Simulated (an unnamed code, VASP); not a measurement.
# Ta (Ta(100) film of 4 layers) in two plane-wave programs, part 2 of 2

Aim: how closely do two programs agree when they are given the same cell, functional and k mesh? Of the first pair: The structure shown is the start of the unnamed-code relaxation below; VASP solves that cell, so the two are compared at the walk's first step.

VASP 6.6.1 and the unnamed code.

So far. Step 3 (VASP: single point, LDA, start cell, pair 1): The run ends at a pressure of -4.14 GPa, with forces up to 1.5 eV/Å.

## (6) VASP: single point, LDA, relaxed cell, pair 2

Level of this step: LDA; plane waves and PAW (Ta_pv) (VASP).

The same cell, functional (in two slightly different forms), mesh and smearing now go to VASP, with its own data sets.

Contents of INCAR:

```
SYSTEM = Ta
PREC = Accurate
ENCUT = 400
EDIFF = 1E-06
NELM = 120
ISMEAR = 0
SIGMA = 0.1
LREAL = .FALSE.
ALGO = Normal
GGA = PW92
NBANDS = 28
LASPH = .TRUE.
LORBIT = 11
LWAVE = .FALSE.
LCHARG = .FALSE.
ISIF = 2
LDIPOL = .TRUE.
IDIPOL = 3
DIPOL = 0.5 0.5 0.237
LVHAR = .TRUE.
GGA_COMPAT = .FALSE.
NELMDL = -8
KPAR = 2
```

Contents of POSCAR:

```
Ta
1.0
    3.0313778914      0.0000000000      0.0000000000
    0.0000000000      3.0313778914      0.0000000000
    0.0000000000      0.0000000000     33.7300001040
Ta
4
Direct
    1.0000000000      1.0000000000      0.1576730791
    0.5000000000      0.5000000000      0.2104554710
    1.0000000000      1.0000000000      0.2628620491
    0.5000000000      0.5000000000      0.3156444410
```

Contents of KPOINTS:

```
Automatic mesh
0
Gamma
6 6 1
0 0 0
```

The projector-augmented-wave data sets are Ta_pv (LDA family, release 64).

The run is started by

```console
mpirun -np 2 vasp_std
```

Numbers of over 12 decimals in the logs are rounded to 6 here.

The program printed:

```text
[banner, memory and clock lines left out]
running    2 mpi-ranks, on    1 nodes
[...]
[... a notice as in an earlier step ...]

 LDA part: xc-table for (Slater(with rela. corr.)+PW92), standard interpolation
 POSCAR, INCAR and KPOINTS ok, starting setup
[...]
entering main loop
       N       E                     dE             d eps       ncg     rms          rms(c)
DAV:   1     0.254769951802E+03    0.25477E+03   -0.22354E+04   784   0.104E+03
DAV:   2    -0.375771216783E+02   -0.29235E+03   -0.28840E+03   716   0.288E+02
DAV:   3    -0.520756934935E+02   -0.14499E+02   -0.13927E+02   656   0.566E+01
DAV:   4    -0.528437146146E+02   -0.76802E+00   -0.73645E+00   788   0.105E+01
[...]
DAV:  26    -0.473273321229E+02   -0.24135E-05   -0.10207E-07   352   0.105E-03    0.198E-04
DAV:  27    -0.473273332210E+02   -0.10981E-05   -0.59643E-08   344   0.663E-04    0.164E-04
DAV:  28    -0.473273333644E+02   -0.14340E-06   -0.19587E-08   328   0.415E-04
   1 F= -.47327333E+02 E0= -.47315511E+02  d E =-.236456E-01
```

OUTCAR, selected parts (step 6):

```text
  Total        0.2525035      0.2525035      0.2500722      0.0000000      0.0000000      0.0000000
  in kB        1.3052133      1.3052133      1.2926459      0.0000000      0.0000000      0.0000000
  external PRESSURE =       1.3010242 kB  Pullay stress =       0.0000000 kB

 POSITION                                       TOTAL-FORCE (eV/Angst)
 -----------------------------------------------------------------------------------
      0.00000      0.00000      5.31831        -0.000000      0.000000     -0.054274
      1.51569      1.51569      7.09866         0.000000     -0.000000     -0.001766
      0.00000      0.00000      8.86634         0.000000      0.000000      0.001766
      1.51569      1.51569     10.64669        -0.000000      0.000000      0.054274
 -----------------------------------------------------------------------------------
    total drift:                               -0.000000      0.000000     -0.000001

  FREE ENERGIE OF THE ION-ELECTRON SYSTEM (eV)
  ---------------------------------------------------
  free  energy   TOTEN  =       -47.3273333644 eV

  energy  without entropy=      -47.3036877831  energy(sigma->0) =      -47.31551057

[... 1 part as in an earlier step ...]

[... 2 further parts left out ...]
[key lines of the parts left out:]
E-fermi :  -1.8942
```

The run ends at a pressure of 0.13 GPa, with forces up to 0.054 eV/Å.

## (7) Comparison

What differs besides the data sets and the points named for the pairs above, as far as they apply: the data sets hold 52 valence electrons in the unnamed code (on its default PAW (the set named soft_2) files) and 44 in VASP. Total energies have different zeros and are not compared.

Forces (eV/Å; atoms numbered as in POSCAR):

```
atom       unnamed x, y, z          VASP x, y, z
 Ta1  0.000, 0.000, -0.003  0.000, 0.000, -0.054
 Ta2  0.000, 0.000, -0.007  0.000, 0.000, -0.002
 Ta3   0.000, 0.000, 0.007   0.000, 0.000, 0.002
 Ta4   0.000, 0.000, 0.003   0.000, 0.000, 0.054
```

The forces differ by 21 meV/Å r.m.s., where the r.m.s. force is 0.003 eV/Å in the unnamed code and 0.022 eV/Å in VASP: the atoms lie near their places of rest in the unnamed code, so a percentage would say little (all taken over all components). Where the cell holds vacuum, a pressure given here is an average over it and none of the material.

## (8) Other set-ups

Further runs change the set-up of one program: the unnamed code's method, potentials or start, or VASP's data sets, cutoff or form of LDA. The table gives that difference for each run.

```
                             run  r.m.s. force difference (meV/Å)
                        as above                               21
VASP with the data sets Ta_sv_GW                               11
```

## (9) the unnamed code: relaxation, LDA

The two programs are compared at the cell with which this relaxation starts, whose forces are those of its first step.

The structure compared here is the start of the unnamed-code relaxation; VASP solves that cell, so the two are compared at the walk's first step.

Contents of input.yaml:

```yaml
crystal:
  lattice:
    - [3.0313778914, 0.0, 0.0]
    - [0.0, 3.0313778914, 0.0]
    - [0.0, 0.0, 33.730000104]
  atoms:
    - { symbol: Ta, position: [0.0, 0.0, 0.1576730791] }
    - { symbol: Ta, position: [0.5, 0.5, 0.210455471] }
    - { symbol: Ta, position: [0.0, 0.0, 0.2628620491] }
    - { symbol: Ta, position: [0.5, 0.5, 0.315644441] }
  periodic: [true, true, false]
kpoints:
  mp_grid: { grid: [10, 10, 1] }
hamiltonian:
  xc: lda
scf:
  occupations: { method: gaussian, width: 0.1 }
output:
  forces: true
  stress: true
  eigenvalues: true
  write_density: true
  write_potential: true
  elf: true
  volumetric_format: npy
relax:
  adjacent_minimum: "off"
  f_tol: 0.005
  max_steps: 80
  cell: { stress_2d_tol: 0.02 }
```

The run is started by

```console
dft run input.yaml --threads 4 --pin off --max-ram 16384MiB --backend cpu --events-out ev --progress --plain --runs-dir out
```

The program printed:

```text
[...]
Crystal: 4 atoms, lattice volume = 309.953 Å³
Basis set: ecut = 420 eV, 5985 PW (Γ)
Bands: 32, of which v1, the nominal top of the filled ones, is band 26 counted from 1 (25 counted from 0)
Symmetry: 16 space group operations
[...]
k-points: 21 of 100
[...]
--- Relaxed structure (7 steps of the walk, 6 accepted, 1 SCFs on fresh bases) ---
[...]
cell:  # Å, volume = 320.9295 Å³
    - [3.084584, 0, 0.0]
    - [0, 3.084584, 0.0]
    - [0.0, 0.0, 33.730000104]
  atoms:
    - { symbol: Ta, position: [0, 0, 0.160922] }
    - { symbol: Ta, position: [0.5, 0.5, 0.211168] }
    - { symbol: Ta, position: [0, 0, 0.262150] }
    - { symbol: Ta, position: [0.5, 0.5, 0.312396] }
[key lines of the parts left out:]
SCF converged after 8 iterations
Free energy (F): -38726.430622 eV
Fermi energy:    -4.512233 eV
P = ½ c Tr σ = 0.0123 N/m
```

Elapsed: 30 s, on 4 threads of Arm Neoverse V2, shared host; peak memory 0.71 GiB.

## (10) VASP: single point, LDA, start cell, pair 3

The same cell, functional (in two slightly different forms), mesh and smearing now go to VASP, with its own data sets.

INCAR is that of step 6.

Contents of POSCAR:

```
Ta
1.0
    3.0313780000      0.0000000000      0.0000000000
    0.0000000000      3.0313780000      0.0000000000
    0.0000000000      0.0000000000     33.7300000000
Ta
4
Direct
    0.0000000000      0.0000000000      0.1576730803
    0.5000000000      0.5000000000      0.2104554699
    0.0000000000      0.0000000000      0.2628620516
    0.5000000000      0.5000000000      0.3156444412
```

Contents of KPOINTS:

```
Automatic mesh
0
Gamma
10 10 1
0 0 0
```

The run is started by

```console
mpirun -np 2 vasp_std
```

The program printed:

```text
[... set-up lines as in an earlier step ...]
 entering main loop
       N       E                     dE             d eps       ncg     rms          rms(c)
DAV:   1     0.253752238673E+03    0.25375E+03   -0.22469E+04  1648   0.104E+03
DAV:   2    -0.376239375233E+02   -0.29138E+03   -0.28633E+03  1476   0.287E+02
DAV:   3    -0.520954256697E+02   -0.14471E+02   -0.13948E+02  1364   0.566E+01
DAV:   4    -0.528588230930E+02   -0.76340E+00   -0.72798E+00  1724   0.104E+01
[...]
DAV:  25    -0.472650719508E+02   -0.74786E-05   -0.60507E-07   784   0.395E-03    0.133E-03
DAV:  26    -0.472650741405E+02   -0.21897E-05   -0.14431E-07   728   0.194E-03    0.398E-04
DAV:  27    -0.472650746678E+02   -0.52733E-06   -0.45728E-08   696   0.129E-03
   1 F= -.47265075E+02 E0= -.47253831E+02  d E =-.224880E-01
```

From OUTCAR (step 10):

```text
  Total        0.5195642      0.5195642     -0.0389393      0.0000000      0.0000000      0.0000000
  in kB        2.6856738      2.6856738     -0.2012809      0.0000000      0.0000000      0.0000000
  external PRESSURE =       1.7233556 kB  Pullay stress =       0.0000000 kB

 POSITION                                       TOTAL-FORCE (eV/Angst)
 -----------------------------------------------------------------------------------
      0.00000      0.00000      5.31831         0.000000      0.000000      0.053846
      1.51569      1.51569      7.09866        -0.000000      0.000000     -0.163933
      0.00000      0.00000      8.86634         0.000000      0.000000      0.163933
      1.51569      1.51569     10.64669         0.000000      0.000000     -0.053846
 -----------------------------------------------------------------------------------
    total drift:                               -0.000000      0.000000     -0.000004

  FREE ENERGIE OF THE ION-ELECTRON SYSTEM (eV)
  ---------------------------------------------------
  free  energy   TOTEN  =       -47.2650746678 eV

  energy  without entropy=      -47.2425866412  energy(sigma->0) =      -47.25383065

[... 3 further parts left out ...]
[key lines of the parts left out:]
E-fermi :  -2.0350
```

The run ends at a pressure of 0.17 GPa, with forces up to 0.16 eV/Å.

## (11) Comparison

What differs besides the data sets and the points named for the pairs above, as far as they apply: the data sets hold 52 valence electrons in the unnamed code (on its default PAW (the set named soft_2) files) and 44 in VASP. Total energies have different zeros and are not compared.

Forces (eV/Å; atoms numbered as in POSCAR):

```
atom       unnamed x, y, z          VASP x, y, z
 Ta1   0.000, 0.000, 0.089   0.000, 0.000, 0.054
 Ta2  0.000, 0.000, -0.168  0.000, 0.000, -0.164
 Ta3   0.000, 0.000, 0.168   0.000, 0.000, 0.164
 Ta4  0.000, 0.000, -0.089  0.000, 0.000, -0.054
```

The forces differ by 15 meV/Å r.m.s., which is 20.6 % of the r.m.s. force of 0.070 eV/Å (both taken over all components). Where the cell holds vacuum, a pressure given here is an average over it and none of the material.

## (12) Summary of results

```
r.m.s. force difference (single point, LDA, start cell, pair 1)   : 2.1 % of the r.m.s. force
r.m.s. force difference (single point, LDA, relaxed cell, pair 2) : 21 meV/Å
r.m.s. force difference (single point, LDA, start cell, pair 3)   : 15 meV/Å
```

In words: The r.m.s. force difference is 21 meV/Å (single point, LDA, relaxed cell, pair 2), beyond the 12 meV/Å picked in this series as the mark of a large difference. The data sets hold unlike numbers of valence electrons (52 in the unnamed code and 44 in VASP), so part of the differences may come from the potentials. Single point, LDA, relaxed cell, pair 2, VASP with the data sets Ta_sv_GW: r.m.s. force difference goes from 21 to 11 meV/Å. What causes the difference of the single point, LDA, start cell, pair 3 pair stays open here. 3 further pairs of this series are not shown here. Such differences can come from data sets, numerical settings and the points named under the comparisons, not from the functional's error against experiment.

[Lines on the potential files, build, host, timing and source positions are cut from VASP's logs without a mark.]

[Logs are printed without paths, hosts, clocks, repeated set-up lines and the standing remarks that a program may print on its own settings, such as how far it seeks lower states.]

[Hosts, paths, dates, database ids (printed as entryN), source tags and the programs' standing remarks are cut or masked in the printed files.]

[VASP runs that did not converge can be left out without a line of their own.]
